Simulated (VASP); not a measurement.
Computed with PBEsol GGA, VASP's PBE PAW potentials (set 64) (plane waves; VASP 6.6.1).

A VASP calculation is set up with these files.

### POSCAR
```
PbS
1.0
  0.0000000000   2.6883186845   2.6883186845
  2.6883186845   0.0000000000   2.6883186845
  2.6883186845   2.6883186845   0.0000000000
Pb S
1 1
Cartesian
  2.6883186845   2.6883186845   0.0000000000
  2.6883186845   2.6883186845   2.6883186845
```

INCAR:
```
SYSTEM  =  PbS
PREC  =  Accurate; ENCUT  =  500; LREAL  =  F
LASPH  =  T
EDIFF  =  1E-6; NELM  =  100; ALGO  =  Normal
LMAXMIX  =  4
ISMEAR  =  0; SIGMA  =  0.05
GGA  =  PS
IBRION  =  2; NSW  =  40; ISIF  =  3
EDIFFG  =  -0.02; PSTRESS  =  300
LWAVE  =  F; LCHARG  =  F
```

File KPOINTS:
```
kpoints
0
Gamma
9 9 9
0 0 0
```

POTCAR, in this order: Pb_d S (PBE.64 set). Program: vasp_std.

What VASP printed:

**OSZICAR**
```
       N       E                     dE             d eps       ncg     rms          rms(c)
DAV:   1     0.159598584655E+03    0.15960E+03   -0.10036E+04   988   0.160E+03
DAV:   2     0.279573615777E+01   -0.15680E+03   -0.15295E+03  1046   0.375E+02
DAV:   3    -0.851450044384E+01   -0.11310E+02   -0.11107E+02  1298   0.103E+02
DAV:   4    -0.879666497943E+01   -0.28216E+00   -0.28202E+00  1086   0.170E+01
DAV:   5    -0.880990992745E+01   -0.13245E-01   -0.13244E-01  1474   0.345E+00    0.923E+00
DAV:   6    -0.854166654462E+01    0.26824E+00   -0.62712E-01  1456   0.968E+00    0.584E+00
DAV:   7    -0.853008445373E+01    0.11582E-01   -0.15526E-01  1266   0.290E+00    0.193E+00
DAV:   8    -0.852821036129E+01    0.18741E-02   -0.18975E-02  1364   0.190E+00    0.392E-01
DAV:   9    -0.852810890673E+01    0.10145E-03   -0.13497E-03  1278   0.475E-01    0.151E-01
DAV:  10    -0.852812091140E+01   -0.12005E-04   -0.19307E-04  1232   0.165E-01    0.217E-02
DAV:  11    -0.852812073408E+01    0.17732E-06   -0.34646E-05  1494   0.769E-02    0.232E-02
DAV:  12    -0.852812077385E+01   -0.39766E-07   -0.26644E-06  1124   0.160E-02
   1 F= -.12522845E+01 E0= -.12522845E+01  d E =-.125228E+01
```

### OUTCAR
```
------------------------ aborting loop because EDIFF is reached ----------------------------------------
  FORCE on cell =-STRESS in cart. coord.  units (eV):
  Direction    XX          YY          ZZ          XY          YZ          ZX
  --------------------------------------------------------------------------------------
  Total        7.3142855      7.3142855      7.3142855      0.0000000     -0.0000000      0.0000000
  in kB      301.5853525    301.5853525    301.5853525      0.0000000     -0.0000000      0.0000000
  external PRESSURE =       1.5853525 kB  Pullay stress =     300.0000000 kB
  volume of cell :       38.86
      direct lattice vectors                 reciprocal lattice vectors
     0.000000000  2.688318684  2.688318684    -0.185989854  0.185989854  0.185989854
     2.688318684  0.000000000  2.688318684     0.185989854 -0.185989854  0.185989854
     2.688318684  2.688318684  0.000000000     0.185989854  0.185989854 -0.185989854
  FREE ENERGIE OF THE ION-ELECTRON SYSTEM (eV)
  ---------------------------------------------------
  free  energy   TOTEN  =        -8.5281207738 eV

  energy  without entropy=       -8.5281207738  energy(sigma->0) =       -8.52812077
  enthalpy is  TOTEN    =        -1.2522844693 eV   P V=        7.2758363045

 reached required accuracy - stopping structural energy minimisation
```
(Selected blocks of OUTCAR.)

### OUTCAR
```
 val. band max:        9.8241861553   @ k =  -0.3333   0.1111   0.0000

 cond. band min:      10.2921583919   @ k =  -0.3333   0.1111   0.0000


 Fermi energy:        10.0813286338

 k-point     1 :       0.0000    0.0000    0.0000
  band No.  band energies     occupation
      1      -7.4005      2.00000
      2      -7.4005      2.00000
      3      -7.3997      2.00000
      4      -7.3997      2.00000
      5      -7.3997      2.00000
      6      -6.6196      2.00000
      7       4.8325      2.00000
      8       6.3401      2.00000
      9       6.3401      2.00000
     10       6.3401      2.00000
     11      15.9511      0.00000
     12      15.9511      0.00000
     13      15.9511      0.00000
     14      16.2426      0.00000

 k-point     2 :       0.1111    0.0000    0.0000
  band No.  band energies     occupation
      1      -7.4137      2.00000
      2      -7.4137      2.00000
      3      -7.4009      2.00000
      4      -7.3838      2.00000
      5      -7.3838      2.00000
      6      -6.4574      2.00000
      7       3.6702      2.00000
      8       6.4068      2.00000
      9       6.4068      2.00000
     10       7.3530      2.00000
     11      14.2293      0.00000
     12      14.9025      0.00000
     13      14.9025      0.00000
     14      16.4245      0.00000

 k-point     3 :       0.2222    0.0000    0.0000
  band No.  band energies     occupation
      1      -7.4470      2.00000
      2      -7.4470      2.00000
      3      -7.4074      2.00000
      4      -7.3430      2.00000
      5      -7.3430      2.00000
      6      -5.9840      2.00000
      7       1.9746      2.00000
      8       6.5961      2.00000
      9       6.5961      2.00000
     10       8.5521      2.00000
     11      12.5259      0.00000
     12      13.3251      0.00000
     13      13.3251      0.00000
     14      16.4290      0.00000

 k-point     4 :       0.3333    0.0000    0.0000
  band No.  band energies     occupation
...
```

Unless said otherwise, spin-orbit coupling is left out, though it shifts the bands of the heavy elements here. The band edges are the extremes on the 9 × 9 × 9 mesh only. This mesh misses the L point, where PbS has its gap at ambient pressure, so the true gap of this cell can be smaller or closed.

The structure was generated: PbS was put into the rock salt type (Fm-3m), its phase at ambient pressure (galena). Under strong compression, as here, real PbS takes other structures. It was relaxed first under an external pressure of 30 GPa.
